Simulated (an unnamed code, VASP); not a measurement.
**Co6BiN2 in two plane-wave programs**

One calculation is typed for both programs; each brings its own data sets and cutoff. How far apart do they land? The cell is invented: As first built, before any earlier steps moved the atoms (in the runner's words): it takes the Fe2N structure with some of its atoms replaced by other elements, volume scaled by an estimate. It may not be a known or stable phase. The cell is taken from a series of VASP runs on this material, whose earlier steps may have relaxed, scaled or displaced it; both programs get it as it stands.

Program: the unnamed code. Level of theory: plane waves, with VASP 6.6.1 beside it; relaxation of cell and atoms at PBE. Results are calculated unless marked as measured.

**1. The structure**

It takes space group P-31m (No. 162, trigonal). Conventional cell: a = 5.042 Å, b = 5.042 Å, c = 4.856 Å, α = 90.00°, β = 90.00°, γ = 120.00°. Nearest to Bi lie 12 Co at 2.79 to 2.81 Å. Nearest to Co lie 2 N at 1.89 Å. N has 6 Co at 1.89 Å nearest. As first built, before any earlier steps moved the atoms (in the runner's words): sites of the Fe2N structure (space group 162) filled with other elements, volume scaled by an estimate. Farther neighbours and most contacts between anions are not listed.

**2. The unnamed code: relaxation of cell and atoms, PBE**

The unnamed code runs on its default PAW (the set named soft_2) files.

The relaxed volume is the usual yardstick between codes: its relative difference is about their pressure difference at one cell divided by the bulk modulus.

input.yaml reads:

```yaml
crystal:
  lattice:
    - [5.0422603916, 0.0, 0.0]
    - [-2.5211301958, 4.3667254723, 0.0]
    - [0.0, 0.0, 4.8560244645]
  atoms:
    - { symbol: Bi, position: [0.0, 0.0, 0.5] }
    - { symbol: Co, position: [0.5013361215, 0.0, 0.2495827157], spin: 2.0 }
    - { symbol: Co, position: [1.0, 0.5013361216, 0.2495827157], spin: 2.0 }
    - { symbol: Co, position: [0.4986638785, 0.4986638784, 0.2495827157], spin: 2.0 }
    - { symbol: Co, position: [0.0, 0.4986638784, 0.7504172843], spin: 2.0 }
    - { symbol: Co, position: [0.4986638785, 0.0, 0.7504172843], spin: 2.0 }
    - { symbol: Co, position: [0.5013361215, 0.5013361216, 0.7504172843], spin: 2.0 }
    - { symbol: "N", position: [0.66666667, 0.33333333, 0.0] }
    - { symbol: "N", position: [0.33333333, 0.66666667, 0.0] }
hamiltonian:
  xc: pbe
  pseudopotentials: { kind: paw }
magnetization:
  spin_polarized: true
kpoints:
  mp_grid: { grid: [5, 5, 5] }
scf:
  occupations: { method: fermi_dirac, width: 0.05 }
relax:
  f_tol: 0.01
  max_steps: 60
  cell: { stress_tol: 0.05 }
output:
  forces: true
  stress: true
```

Run with:

```bash
$ dft run input.yaml --threads 4 --pin off --max-ram 9216MiB --backend cpu --events-out ev --progress --plain --runs-dir out
```

Numbers of over 12 decimals in the logs are rounded to 6 here.

The program printed:

```text
Engine: dft, aarch64-unknown-linux-gnu
Pseudopotentials: kind: paw
Pseudopotential: Bi, paw, valence charge 15, recommended cutoff 420 eV (normal), Bi.paw
Pseudopotential: Co, paw, valence charge 17, recommended cutoff 420 eV (normal), Co.paw
Pseudopotential: N, paw, valence charge 5, recommended cutoff 420 eV (normal), N.paw
Functional definition: PBE
  parameter kappa = 0.804
  parameter beta = 0.066725
  exchange = pbe_x(kappa = kappa, mu = beta*pi^2/3)
  correlation = pbe_c(beta = beta)
Crystal: 9 atoms, lattice volume = 106.921 Å³
Basis set: ecut = 420 eV, 2135 PW (Γ), exchange–correlation on 72×72×72 points (8 copies of the dense FFT grid, shifted against one another)
Bands: 84, of which v1, the nominal top of the filled ones, is band 64 counted from 1 (63 counted from 0)
Symmetry: 12 space group operations
Space group: P-31m (ITA 162), of the structure as read, at distance tolerance 4.7e-5 Å
Magnetic group: BNS 162.73 (UNI 1303), of the structure as read, at distance tolerance 4.7e-5 Å
k-points: 19 of 125
Non-local potential: Bi, projectors of the file, l = 0: 2, l = 1: 2, l = 2: 2, l = 3: 2
Non-local potential: Co, projectors of the file, l = 0: 3, l = 1: 2, l = 2: 3, l = 3: 1
Non-local potential: N, projectors of the file, l = 0: 2, l = 1: 2, l = 2: 1
PAW form: soft (Blöchl's): semilocal exchange-correlation on the pseudo side does not see the compensation charge
PAW one-centre angular grid: Bi, 590 points (default); XC on 64 Gauss nodes
PAW one-centre angular grid: Co, 590 points (default); XC on 64 Gauss nodes
PAW one-centre angular grid: N, 110 points (default); XC on 64 Gauss nodes
Initial density: superposition of atomic densities (chi_scale 0.1, normalization cell, long waves kept (reshape's long-wave potential 0.07 eV rms))
Starting moments: Σ|m| = 12 μB on 6 of 9 sites
Initial wavefunctions: pseudopotential atomic-orbital guess
Functional: x = pbe(κ = 0.804, μ = 0.219515), c = pbe(β = 0.066725)
iter 1 solved again at ethr=2.41e-3 eV; its pass at ethr=3.10e-3 eV (dr2=3.06e0 eV) is discarded
SCF iter   1: F=—  HF=-43907.915666 eV  |F-HF|=—  |Δ(HF+E_count)|=         —  Δρ=3.09e-2 (↑2.47e-2 ↓3.09e-2)  dr2=3.07e0  dr2_m=2.78e-1  M=9.691 μB ∫|m|=10.179 μB  β_m=0.30  ethr=2.41e-3  ⟨swp⟩=1.2  Hψ=14997  notcnv=0
Mixer restart at iter 1: flushing history
preconditioner: auto → Kerker (q_TF=auto, 2.808 Å⁻¹)  [metal: Δε(μ)=0.008 eV  Ē_g=11.382 eV  σ=0.050 eV  W_gap=0.04  n_scr=28 (ndim 8)  ℏωp=31.9 eV  f_vac=0.015  D(μ)=15.46/eV (n_scr^D=228)]
spin=Collinear: Kerker preconditioning applied to the charge; magnetization (m = ρ↑ − ρ↓) channel mixes plain (no charge-response kernel on spin).
SCF iter   2: F=—  HF=-43911.460258 eV  |F-HF|=—  |Δ(HF+E_count)|=    3.54e0  Δρ=3.89e-2 (↑2.15e-2 ↓3.89e-2)  dr2=2.67e0  dr2_m=5.98e-1  M=8.853 μB ∫|m|=9.493 μB  β_m=0.65  ethr=2.41e-3  ⟨swp⟩=2.0  Hψ=3955  notcnv=0  defer=1
SCF iter   3: F=—  HF=-43916.575224 eV  |F-HF|=—  |Δ(HF+E_count)|=    5.11e0  Δρ=4.83e-2 (↑2.88e-2 ↓4.83e-2)  dr2=2.21e0  dr2_m=1.30e0  M=7.378 μB ∫|m|=8.274 μB  β_m=0.21  ethr=2.10e-3  ⟨swp⟩=2.3  Hψ=4834  notcnv=0  defer=67
SCF iter   4: F=—  HF=-43916.092786 eV  |F-HF|=—  |Δ(HF+E_count)|=   4.82e-1  Δρ=3.73e-2 (↑2.11e-2 ↓3.73e-2)  dr2=1.49e0  dr2_m=6.99e-1  M=6.981 μB ∫|m|=7.807 μB  β_m=0.20  ethr=1.74e-3  ⟨swp⟩=2.0  Hψ=3920  notcnv=0  defer=333
SCF iter   5: F=—  HF=-43918.148640 eV  |F-HF|=—  |Δ(HF+E_count)|=    2.06e0  Δρ=2.91e-2 (↑2.91e-2 ↓2.28e-2)  dr2=6.47e-1  dr2_m=5.67e-1  M=5.410 μB ∫|m|=6.310 μB  β_m=0.83  ethr=1.17e-3  ⟨swp⟩=2.0  Hψ=4612  notcnv=0  defer=341
SCF iter   6: F=—  HF=-43919.852157 eV  |F-HF|=—  |Δ(HF+E_count)|=    1.70e0  Δρ=2.16e-2 (↑2.16e-2 ↓1.09e-2)  dr2=1.88e-1  dr2_m=2.22e-1  M=2.437 μB ∫|m|=3.136 μB  β_m=0.92  ethr=5.09e-4  ⟨swp⟩=2.7  Hψ=5334  notcnv=0  defer=340
SCF iter   7: F=—  HF=-43920.011625 eV  |F-HF|=—  |Δ(HF+E_count)|=         —  Δρ=1.27e-2 (↑1.27e-2 ↓8.93e-3)  dr2=4.23e-2  dr2_m=1.06e-1  M=1.302 μB ∫|m|=1.556 μB  β_m=0.92  ethr=1.48e-4  ⟨swp⟩=2.0  Hψ=4836  notcnv=0  defer=340
Mixer restart at iter 7: flushing history
SCF iter   8: F=—  HF=-43920.031159 eV  |F-HF|=—  |Δ(HF+E_count)|=   1.95e-2  Δρ=1.30e-2 (↑2.79e-3 ↓1.30e-2)  dr2=1.21e-1  dr2_m=3.28e-2  M=1.127 μB ∫|m|=1.291 μB  β_m=0.96  ethr=3.33e-5  ⟨swp⟩=2.0  Hψ=6319  notcnv=0  defer=370
SCF iter   9: F=—  HF=-43920.079917 eV  |F-HF|=—  |Δ(HF+E_count)|=   4.88e-2  Δρ=1.32e-2 (↑1.32e-2 ↓7.36e-3)  dr2=2.26e-1  dr2_m=9.33e-3  M=1.031 μB ∫|m|=1.155 μB  β_m=0.75  ethr=3.33e-5  ⟨swp⟩=2.9  Hψ=6396  notcnv=0  defer=381
SCF iter  10: F=—  HF=-43920.015214 eV  |F-HF|=—  |Δ(HF+E_count)|=   6.47e-2  Δρ=1.60e-3 (↑1.09e-3 ↓1.60e-3)  dr2=1.80e-3  dr2_m=1.45e-3  M=0.883 μB ∫|m|=0.967 μB  β_m=0.81  ethr=3.33e-5  ⟨swp⟩=2.1  Hψ=6312  notcnv=0  defer=381
SCF iter  11: F=—  HF=-43920.015503 eV  |F-HF|=—  |Δ(HF+E_count)|=   2.88e-4  Δρ=1.42e-3 (↑1.42e-3 ↓7.89e-4)  dr2=2.13e-3  dr2_m=1.58e-4  M=0.835 μB ∫|m|=0.913 μB  β_m=0.90  ethr=1.42e-6  ⟨swp⟩=2.0  Hψ=5032  notcnv=0  defer=380
[...]
SCF iter  15: F=—  HF=-43920.015589 eV  |F-HF|=—  |Δ(HF+E_count)|=   7.40e-8  Δρ=2.20e-5 (↑8.94e-6 ↓2.20e-5)  dr2=7.67e-7  dr2_m=7.08e-8  M=0.818 μB ∫|m|=0.899 μB  β_m=0.99  ethr=1.86e-9  ⟨swp⟩=2.0  Hψ=3823  notcnv=0  defer=380
SCF iter  16: F=—  HF=-43920.015589 eV  |F-HF|=—  |Δ(HF+E_count)|=   3.91e-8  Δρ=4.23e-6 (↑3.21e-6 ↓4.23e-6)  dr2=1.03e-7  dr2_m=1.62e-9  M=0.819 μB ∫|m|=0.900 μB  β_m=0.99  ethr=6.04e-10  ⟨swp⟩=2.0  Hψ=3795  notcnv=0  defer=380
SCF iter  17: F=-43920.015589 eV  HF=-43920.015589 eV  |F-HF|=2.74e-8  |Δ(HF+E_count)|=   4.28e-8  Δρ=4.68e-6 (↑3.27e-6 ↓4.68e-6)  dr2=4.84e-8  dr2_m=5.48e-10  M=0.819 μB ∫|m|=0.900 μB  ethr=7.87e-11  ⟨swp⟩=2.3  Hψ=9934  notcnv=0
SCF 1 converged in 17 iterations: F = -43920.015589 eV  dr2 = 4.84e-8
  greatest PAW one-centre occupation: 1.001 electrons in one spin orbital (limit 2), on the Co atom at site 6 (counted from 0), in its partial waves of l = 1
relax step   1: F+E_penalty+E_count = -43920.01558865 eV  Δ(F+E_penalty+E_count) = +0.000e0 eV  max|allowed force component| = 2.837e-2 eV/Å  Δτ_max = 0.0000 Å  P = +0.099 GPa  Ω = 106.921 Å³  (17 SCF iters, dr2 threshold 1.00e-7 eV, accepted)
[...]
relax step   2: F+E_penalty+E_count = -43920.01641542 eV  Δ(F+E_penalty+E_count) = -8.268e-4 eV  max|allowed force component| = 1.955e-2 eV/Å  Δτ_max = 0.0014 Å  P = +0.002 GPa  Ω = 106.975 Å³  energy of the carried Pulay correction = -1.021e-4 eV  (7 SCF iters, dr2 threshold 9.00e-7 eV, accepted)
[...]
relax step   3: F+E_penalty+E_count = -43920.01690492 eV  Δ(F+E_penalty+E_count) = -4.895e-4 eV  max|allowed force component| = 7.036e-3 eV/Å  Δτ_max = 0.0024 Å  P = -0.035 GPa  Ω = 106.995 Å³  energy of the carried Pulay correction = -1.396e-4 eV  (9 SCF iters, dr2 threshold 3.43e-7 eV, accepted)
[...]
relax step   4: F+E_penalty+E_count = -43920.01688737 eV  Δ(F+E_penalty+E_count) = +1.755e-5 eV  max|allowed force component| = 3.008e-2 eV/Å  Δτ_max = 0.0039 Å  P = +0.079 GPa  Ω = 106.988 Å³  energy of the carried Pulay correction = -1.258e-4 eV  (9 SCF iters, dr2 threshold 1.30e-8 eV, rejected (line search))
[...]
relax step   5: F+E_penalty+E_count = -43920.01700090 eV  Δ(F+E_penalty+E_count) = -9.598e-5 eV  max|allowed force component| = 3.650e-3 eV/Å  Δτ_max = 0.0019 Å  P = +0.015 GPa  Ω = 106.979 Å³  energy of the carried Pulay correction = -1.082e-4 eV  (11 SCF iters, accepted)
[...]
relax step   6: F+E_penalty+E_count = -43920.01701752 eV  Δ(F+E_penalty+E_count) = -1.663e-5 eV  max|allowed force component| = 3.650e-3 eV/Å  Δτ_max = 0.0000 Å  P = +0.017 GPa  Ω = 106.979 Å³  stress off target by 2.11e-2 GPa  SCF on the basis re-selected at this cell (its energy is not comparable with the rows above)  (8 SCF iters)
basis re-selected at this cell: Δ(F+E_penalty+E_count) = -1.663e-5 eV, ΔP = +0.002 GPa vs the last step (what re-selecting the basis moved, of the pressure what is left beyond the Pulay correction that the steps carried, after the strain that the cell walked since its last selection, with what the two solves' SCF thresholds leave and, on support functions, any second-order correction that the steps lacked; it is no m [...]
SCF converged after 8 iterations
Magnetization: 0.6545 μB (63.8273 up, 63.1727 down)
Absolute magnetization: 0.7192 μB (∫|ρ↑−ρ↓|, with the PAW one-centre terms)
Spin contamination: 0.0044 ħ² per cell (⟨S²⟩ above its minimum at these occupations)
Per-site moments (μB) at R_I (Å): [(-0.00446538, 1.153780), (0.105742, 0.781027), (0.105742, 0.781027), (0.105742, 0.781027), (0.105742, 0.781027), (0.105742, 0.781027), (0.105742, 0.781027), (-0.00436011, 0.781027), (-0.00436011, 0.781027)]
Free energy (F): -43920.017018 eV
Harris-Foulkes:  -43920.017018 eV  (|F-HF|=7.28e-12)
Internal energy: -43919.926247 eV  (E = F + TS)
E sigma→0 (E₀):  -43919.971632 eV
Entropy (-TS):   -0.090771 eV (-10.086 meV/atom)
Fermi energy:    16.135486 eV
--- Per-component energies (eV) ---
  E_band       = -1665.233347
  E_kinetic    = 3291.986447
  E_local      = -22127.286622  (includes V_loc(G=0)·N_el)
  E_nonlocal   = 3406.795875
  E_hartree    = 9287.646204
  E_xc         = -1221.940759
  E_vxc        = -1524.296714  (∫ρ·V_xc dr)
  E_paw        = -20027.005393  (= ΣΔE_a)
  E_vpaw       = -3287.724451  (= ΣTr[D̂ρ^β])
  E_aug_tail   = 0.000171  (compensation charges beyond the density's cutoff)
  E_ewald      = -16530.122170
  E_smearing   = -0.090771  (= −TS)
  E_closure    = -0.000000  (closes the sum)
  Σ components = -43920.017018   (vs F -43920.017018, Δ=0.00e0)
--- Forces (eV/Å), atoms counted from 1 ---
  atom   1  Bi     0.00000000     0.00000000     0.00000000
  atom   2  Co    -0.00364993     0.00000000     0.00169089
  atom   3  Co     0.00182497    -0.00316094     0.00169089
  atom   4  Co     0.00182497     0.00316094     0.00169089
  atom   5  Co    -0.00182497     0.00316094    -0.00169089
  atom   6  Co     0.00364993     0.00000000    -0.00169089
  atom   7  Co    -0.00182497    -0.00316094    -0.00169089
  atom   8  N      0.00000000     0.00000000     0.00000000
  atom   9  N      0.00000000    -0.00000000     0.00000000
  max |Σ_I F_I| component: 2.80e-17 eV/Å
--- Stress (GPa, compression-positive) ---
        0.015456       0.000000      -0.000000
        0.000000       0.015456      -0.000000
       -0.000000       0.000000       0.021127
  P = ⅓ Tr σ = 0.0173 GPa (0.173 kbar)
--- Relaxed structure (5 steps of the walk, 4 accepted, 1 SCFs on fresh bases) ---
  F+E_penalty+E_count = -43920.01701752 eV   max|allowed force component| = 3.650e-3 eV/Å   (the final SCF, on the basis selected at the relaxed cell)
  cell:  # Å, volume = 106.9785 Å³
    - [5.035161, 0, 0]
    - [-2.517580, 4.360577, 0]
    - [0, 0, 4.872360]
  atoms:
    - { symbol: Bi, position: [0, 0, 0.5] }
    - { symbol: Co, position: [0.500398, 0, 0.249027] }
    - { symbol: Co, position: [1.000000, 0.500398, 0.249027] }
    - { symbol: Co, position: [0.499602, 0.499602, 0.249027] }
    - { symbol: Co, position: [-2.775557561562891e-17, 0.499602, 0.750973] }
    - { symbol: Co, position: [0.499602, 0, 0.750973] }
    - { symbol: Co, position: [0.500398, 0.500398, 0.750973] }
    - { symbol: N, position: [0.666667, 0.333333, 0] }
    - { symbol: N, position: [0.333333, 0.666667, 0] }
```

Wall time 43 s (4 threads of Arm Neoverse V2, shared host); peak memory 0.71 GiB.

(Part 1 of 2 ends here.)

[Lines on the potential files, build, host, timing and source positions are cut from VASP's logs without a mark.]

[Logs are printed without paths, hosts, clocks, repeated set-up lines and the standing remarks that a program may print on its own settings, such as how far it seeks lower states.]

[Hosts, paths, dates, database ids (printed as entryN), source tags and the programs' standing remarks are cut or masked in the printed files.]
